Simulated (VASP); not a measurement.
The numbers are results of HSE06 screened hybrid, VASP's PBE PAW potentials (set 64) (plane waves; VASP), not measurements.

VASP input:

**INCAR**
```
SIGMA = 0.05   # width (eV)
EDIFF = 1E-6   # SCF stop (eV)
ISYM = 3
ISMEAR = 0   # Gaussian
ISIF = 2   # forces and stress, cell fixed
ENCUT = 300
LMAXMIX = 4   # l cut-off of mixed one-centre charges
ALGO = Normal
LREAL = F
AEXX = 0.25
GGA = PE   # PBE
LWAVE = F
PREC = Accurate
HFSCREEN = 0.2   # 1/Angstrom
NELM = 100   # most electronic steps
LASPH = T   # aspherical one-centre terms
SYSTEM = Bi2Se3
PRECFOCK = Fast
LHFCALC = T
LCHARG = F
```

KPOINTS:
```
Automatic mesh
0
Gamma
1 1 1
0 0 0
```

### POSCAR
```
Bi2Se3
1
    2.1401140000     1.2355950000    10.1877260000
   -2.1401140000     1.2355950000    10.1877260000
    0.0000000000    -2.4711910000    10.1877260000
Bi Se
2 3
Direct
  0.3984400000   0.3984400000   0.3984400000
  0.6015600000   0.6015600000   0.6015600000
  0.0000000000   0.0000000000   0.0000000000
  0.2157170000   0.2157170000   0.2157170000
  0.7842830000   0.7842830000   0.7842830000
```

POTCAR, in this order: Bi_d Se (PBE.64 set). Program: vasp_std.

The run wrote:

**OSZICAR**
```
       N       E                     dE             d eps       ncg     rms          rms(c)
DAV:   1    -0.647658361889E+04   -0.64766E+04   -0.18891E+04    56   0.121E+03
DAV:   2    -0.683751744325E+04   -0.36093E+03   -0.35568E+03    64   0.345E+02
DAV:   3    -0.687912769301E+04   -0.41610E+02   -0.38871E+02    80   0.126E+02
DAV:   4    -0.688166978395E+04   -0.25421E+01   -0.25217E+01    56   0.258E+01
DAV:   5    -0.140962106948E+02    0.68676E+04   -0.25919E+01    72   0.541E+01    0.105E+01
DAV:   6    -0.767432879792E+01    0.64219E+01   -0.12901E+01    64   0.167E+01    0.559E+00
DAV:   7    -0.896732152176E+01   -0.12930E+01   -0.67421E+00    72   0.876E+00    0.495E+00
DAV:   8    -0.888293406813E+01    0.84387E-01   -0.73124E-01    80   0.659E+00    0.324E+00
DAV:   9    -0.886324903622E+01    0.19685E-01   -0.71192E-01    72   0.410E+00    0.190E+00
DAV:  10    -0.891839394834E+01   -0.55145E-01   -0.14753E-01    64   0.188E+00    0.940E-01
DAV:  11    -0.889344421846E+01    0.24950E-01   -0.59056E-02    72   0.170E+00    0.506E-01
DAV:  12    -0.890616961905E+01   -0.12725E-01   -0.39938E-02    60   0.766E-01    0.389E-01
DAV:  13    -0.890398517204E+01    0.21844E-02   -0.37015E-03    80   0.546E-01    0.202E-01
DAV:  14    -0.890473125385E+01   -0.74608E-03   -0.50364E-03    68   0.340E-01    0.111E-01
DAV:  15    -0.890516196178E+01   -0.43071E-03   -0.11457E-03    64   0.198E-01    0.748E-02
DAV:  16    -0.890501772916E+01    0.14423E-03   -0.46757E-04    76   0.145E-01    0.390E-02
DAV:  17    -0.890516187205E+01   -0.14414E-03   -0.29838E-04    72   0.794E-02    0.324E-02
DAV:  18    -0.890515289986E+01    0.89722E-05   -0.41597E-05    68   0.547E-02    0.181E-02
DAV:  19    -0.890516940515E+01   -0.16505E-04   -0.53993E-05    72   0.321E-02    0.118E-02
DAV:  20    -0.890517334406E+01   -0.39389E-05   -0.86066E-06    60   0.200E-02    0.819E-03
DAV:  21    -0.890517409657E+01   -0.75252E-06   -0.77073E-06    64   0.147E-02
   1 F= -.89051741E+01 E0= -.89051741E+01  d E =-.255964E-15
```

File OUTCAR:
```
------------------------ aborting loop because EDIFF is reached ----------------------------------------
  FORCE on cell =-STRESS in cart. coord.  units (eV):
  Direction    XX          YY          ZZ          XY          YZ          ZX
  --------------------------------------------------------------------------------------
  Total       29.0682458     29.0682429     -6.8511610      0.0000000      0.0000002      0.0000000
  in kB      288.1295042    288.1294759    -67.9098987      0.0000000      0.0000022      0.0000000
  external PRESSURE =     169.4496938 kB  Pullay stress =       0.0000000 kB
  volume of cell :      161.64
      direct lattice vectors                 reciprocal lattice vectors
     2.140114000  1.235595000 10.187726000     0.233632414  0.134887744  0.032719115
    -2.140114000  1.235595000 10.187726000    -0.233632414  0.134887744  0.032719115
     0.000000000 -2.471191000 10.187726000     0.000000000 -0.269775487  0.032719102
 POSITION                                       TOTAL-FORCE (eV/Angst)
 -----------------------------------------------------------------------------------
      0.00000     -0.00000     12.17759         0.000000     -0.000000      1.356572
      0.00000     -0.00000     18.38559         0.000000      0.000000     -1.356572
      0.00000      0.00000      0.00000         0.000000     -0.000000      0.000000
      0.00000     -0.00000      6.59300         0.000000     -0.000000      2.470367
      0.00000     -0.00000     23.97018         0.000000      0.000000     -2.470367
 -----------------------------------------------------------------------------------
    total drift:                                0.000108      0.000300     -0.000427
  FREE ENERGIE OF THE ION-ELECTRON SYSTEM (eV)
  ---------------------------------------------------
  free  energy   TOTEN  =        -8.9051740966 eV

  energy  without entropy=       -8.9051740966  energy(sigma->0) =       -8.90517410

  exchange ACFDT corr.  =         0.00000000  see jH, gK, PRB 81, 115126
```
(Selected blocks of OUTCAR.)

At this cut-off the stress carries a Pulay error, which pulls relaxed volumes low.

The structure comes from a computed database's Bi2Se3 entry, with the cell scaled and larger than the real crystal's; how it stands against other phases isn't given here. The cell was not relaxed at this level. The k-mesh is coarse (spacing up to 1.71 per Å, 2π included), a single k-point for a small-gap crystal, so the energy, forces and stress are far from converged. The large forces and in-plane stress come mainly from this mesh and say nothing about the real crystal. Spin–orbit coupling, strong in Bi, is left out. The run is one of a series of settings (KPOINTS 1×1×1 Γ-centred mesh against the base run), some of them coarse on purpose.
